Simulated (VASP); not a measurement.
LaAs in VASP 6.6.1, single-point calculation

INCAR

```
NBANDS = 15
SIGMA = 0.02
ISIF = 2
ISMEAR = -1
LWAVE = .FALSE.
NSW = 0
LASPH = .TRUE.
PREC = Accurate
GGA = AM
EDIFF = 1E-7
LCHARG = .FALSE.
NELM = 100
LREAL = .TRUE.
ENCUT = 520
IBRION = -1
```

KPOINTS

```
KPOINTS created by Atomic Simulation Environment
0
Gamma
6 6 6
0 0 0
```

POSCAR

```
La As
 1.0000000000000000
    -0.0000000000000000    3.4001315533467720    3.4001315533467720
     3.4001315533467720    0.0000000000000000    3.4001315533467720
     3.4001315533467720    3.4001315533467720    0.0000000000000000
 La  As
   1   1
Cartesian
  0.0000000000000000  0.0000000000000000 -0.0000000000000000
  1.7000657766733860  1.7000657766733860  1.7000657766733860
```

The recommended PBE PAW datasets give the neutral cell 16 valence electrons.

Command

```
mpirun -np 1 vasp_std
```

Problem. How does this run end, and what does it give?

Solution. It converged. Results: gap between bands v and c on the k mesh 1.48 eV; least direct gap on the k mesh 1.48 eV; pressure -1.3 GPa. Band v is the last that the valence electrons fill when counted band by band, and c is the next.

OSZICAR

```
N       E                     dE             d eps       ncg     rms          rms(c)
DAV:   1     0.139731018423E+03    0.13973E+03   -0.56177E+03   480   0.125E+03
DAV:   2     0.477382662687E+01   -0.13496E+03   -0.12481E+03   631   0.188E+02
DAV:   3    -0.117325698672E+02   -0.16506E+02   -0.16154E+02   655   0.109E+02
DAV:   4    -0.125895310413E+02   -0.85696E+00   -0.85342E+00   910   0.181E+01
DAV:   5    -0.126070359644E+02   -0.17505E-01   -0.17484E-01   622   0.285E+00    0.370E+00
DAV:   6    -0.119781430360E+02    0.62889E+00   -0.17429E+00   768   0.496E+00    0.205E+00
DAV:   7    -0.119086015915E+02    0.69541E-01   -0.29728E-01   841   0.259E+00    0.949E-01
DAV:   8    -0.119167865250E+02   -0.81849E-02   -0.50031E-02   888   0.192E+00    0.248E-01
DAV:   9    -0.119196309341E+02   -0.28444E-02   -0.14449E-02   960   0.100E+00    0.122E-01
DAV:  10    -0.119199444180E+02   -0.31348E-03   -0.26097E-03   628   0.266E-01    0.700E-02
DAV:  11    -0.119203613185E+02   -0.41690E-03   -0.92660E-04   572   0.170E-01    0.107E-02
DAV:  12    -0.119203890833E+02   -0.27765E-04   -0.15538E-04   923   0.663E-02    0.143E-02
DAV:  13    -0.119203927203E+02   -0.36371E-05   -0.59097E-06   728   0.183E-02    0.119E-02
DAV:  14    -0.119204051468E+02   -0.12427E-04   -0.70231E-05   529   0.549E-02    0.263E-03
DAV:  15    -0.119204061444E+02   -0.99758E-06   -0.10358E-05   946   0.203E-02    0.258E-03
DAV:  16    -0.119204063251E+02   -0.18071E-06   -0.19255E-06   831   0.980E-03    0.231E-03
DAV:  17    -0.119204064102E+02   -0.85111E-07   -0.12455E-06   677   0.801E-03    0.762E-04
DAV:  18    -0.119204064049E+02    0.53221E-08   -0.35217E-07   768   0.362E-03
   1 F= -.11920406E+02 E0= -.11920406E+02  d E =-.891638E-12
```

Standard output (part)

```
POSCAR found type information on POSCAR LaAs
 POSCAR found :  2 types and       2 ions
|     You have a (more or less) 'small supercell' and for smaller cells       |
|     it is recommended to use the reciprocal-space projection scheme!        |
|     The real-space optimization is not efficient for small cells and it     |
|     is also less accurate ...                                               |
|     Therefore, set LREAL=.FALSE. in the INCAR file.                         |
|     The real-space projection scheme for the treatment of the non-local     |
|     real-space optimization of all non-local projectors! BE WARNED that     |
|     a calculation using the real-space projection scheme together with      |
|     non-local projectors which were not real-space optimized (according     |
|     to the plane-wave cutoff used in this calculation) might give more      |
|     or less inaccurate results. I hope you know what you are doing.         |
 LDA part: xc-table for (Slater+PW92), standard interpolation
 POSCAR, INCAR and KPOINTS ok, starting setup
 WAVECAR not read
 entering main loop
```

On sound settings PBE gives a gap of 1.46 eV on its mesh and a pressure of 0.1 GPa for the intended cell.

Run time: the VASP run behind this (2 atoms in its input) took 70 s of wall time on one MPI rank of Intel Xeon Platinum 8488C. The host was shared with other jobs, which can slow a run.
